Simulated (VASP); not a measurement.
VASP input:

KPOINTS:
```
Automatic mesh
0
Gamma
9 9 7
0 0 0
```

**INCAR**
```
SYSTEM = MgB2
PREC = Accurate
ENCUT = 520
EDIFF = 1E-6
NELM = 60
ALGO = Normal
LREAL = .FALSE.
LASPH = .TRUE.
ISMEAR = 1
SIGMA = 0.1
GGA = PE
LWAVE = .FALSE.
LCHARG = .FALSE.
ISIF = 2
```

File POSCAR:
```
MgB2
1
    1.5450000000    -2.6760180000     0.0000000000
    1.5450000000     2.6760180000     0.0000000000
    0.0000000000     0.0000000000     3.5200000000
Mg B
1 2
Direct
  0.0000000000   0.0000000000   0.0000000000
  0.3333330000   0.6666670000   0.5000000000
  0.6666670000   0.3333330000   0.5000000000
```

POTCAR, in this order: B Mg (PBE.64 set). Program: vasp_std.

Output of the run:

**standard output**
```
 POSCAR found type information on POSCAR MgB
 POSCAR found :  2 types and       3 ions
 Reading from existing POTCAR
 Reading from existing POTCAR
 WARNING: type information on POSCAR and POTCAR are incompatible
 POTCAR overwrites the type information in POSCAR
 typ   1 type information:  Mg B
 WARNING: type information on POSCAR and POTCAR are incompatible
 POTCAR overwrites the type information in POSCAR
 typ   2 type information:  B  Mg
 LDA part: xc-table for (Slater+PW92), standard interpolation

 -----------------------------------------------------------------------------
|                                                                             |
|           W    W    AA    RRRRR   N    N  II  N    N   GGGG   !!!           |
|           W    W   A  A   R    R  NN   N  II  NN   N  G    G  !!!           |
|           W    W  A    A  R    R  N N  N  II  N N  N  G       !!!           |
|           W WW W  AAAAAA  RRRRR   N  N N  II  N  N N  G  GGG   !            |
|           WW  WW  A    A  R   R   N   NN  II  N   NN  G    G                |
|           W    W  A    A  R    R  N    N  II  N    N   GGGG   !!!           |
|                                                                             |
|     The distance between some ions is very small. Please check the          |
|     nearest-neighbor list in the OUTCAR file.                               |
|     I HOPE YOU KNOW WHAT YOU ARE DOING!                                     |
|                                                                             |
 -----------------------------------------------------------------------------

 POSCAR, INCAR and KPOINTS ok, starting setup
 WAVECAR not read
 entering main loop
       N       E                     dE             d eps       ncg     rms          rms(c)
DAV:   1     0.173794716234E+02    0.17379E+02   -0.28085E+03   672   0.791E+02
DAV:   2     0.279723817392E+01   -0.14582E+02   -0.13995E+02   945   0.796E+01
DAV:   3     0.249391279922E+01   -0.30333E+00   -0.30190E+00   966   0.136E+01
DAV:   4     0.249237683796E+01   -0.15360E-02   -0.14722E-02  1085   0.685E-01
DAV:   5     0.249237658089E+01   -0.25708E-06   -0.25707E-06  1001   0.970E-03    0.385E+00
DAV:   6     0.329509675361E+01    0.80272E+00   -0.26899E+00   770   0.816E+00    0.163E+00
DAV:   7     0.341218119217E+01    0.11708E+00   -0.11193E-01   980   0.239E+00    0.864E-01
DAV:   8     0.345470439495E+01    0.42523E-01   -0.25884E-02   805   0.120E+00    0.115E-01
DAV:   9     0.345505131524E+01    0.34692E-03   -0.13790E-03   938   0.338E-01    0.382E-02
DAV:  10     0.345507477997E+01    0.23465E-04   -0.10666E-04   980   0.621E-02    0.956E-03
DAV:  11     0.345507478603E+01    0.60572E-08   -0.53260E-06   896   0.191E-02
   1 F= 0.34550748E+01 E0= 0.34549817E+01  d E =0.279312E-03
```

OUTCAR:
```
------------------------ aborting loop because EDIFF is reached ----------------------------------------
  FORCE on cell =-STRESS in cart. coord.  units (eV):
  Direction    XX          YY          ZZ          XY          YZ          ZX
  --------------------------------------------------------------------------------------
  Total       27.8626320     27.8626216     -6.3217595      0.0000000     -0.0000000      0.0000000
  in kB     1533.7075218   1533.7069513   -347.9832793      0.0000000     -0.0000000      0.0000000
  external PRESSURE =     906.4770646 kB  Pullay stress =       0.0000000 kB
  volume of cell :       29.11
      direct lattice vectors                 reciprocal lattice vectors
     1.545000000 -2.676018000  0.000000000     0.323624595 -0.186844782  0.000000000
     1.545000000  2.676018000  0.000000000     0.323624595  0.186844782  0.000000000
     0.000000000  0.000000000  3.520000000     0.000000000  0.000000000  0.284090909
 POSITION                                       TOTAL-FORCE (eV/Angst)
 -----------------------------------------------------------------------------------
      0.00000      0.00000      0.00000         0.000000     -0.000000      0.000000
      1.54500      0.89201      1.76000        -0.000000     -0.000000      0.000000
      1.54500     -0.89201      1.76000         0.000000      0.000000      0.000000
 -----------------------------------------------------------------------------------
    total drift:                               -0.000000      0.000000     -0.000000
  FREE ENERGIE OF THE ION-ELECTRON SYSTEM (eV)
  ---------------------------------------------------
  free  energy   TOTEN  =         3.4550747860 eV

  energy  without entropy=        3.4547954736  energy(sigma->0) =        3.45498168
```
(Selected blocks of OUTCAR.)

Task: Read the log: what went wrong, and how is it fixed?

Result: The cause: POTCAR lists the elements in another order than POSCAR. The run ends without an error. Against the sound run, the pressure increases by 92.32 GPa. To mend it, use POTCAR Mg B of the PBE.64 set.

The mended run (PBE GGA, plane waves, VASP's PBE PAW potentials (set 64)) converges, and its OSZICAR ends with
```
   1 F= -.15322904E+02 E0= -.15322774E+02  d E =-.390071E-03
```

The compound is MgB2 in the AlB2 type structure. The cell was not relaxed at this level. With the potentials swapped, the cell holds 7 valence electrons instead of the correct 8.
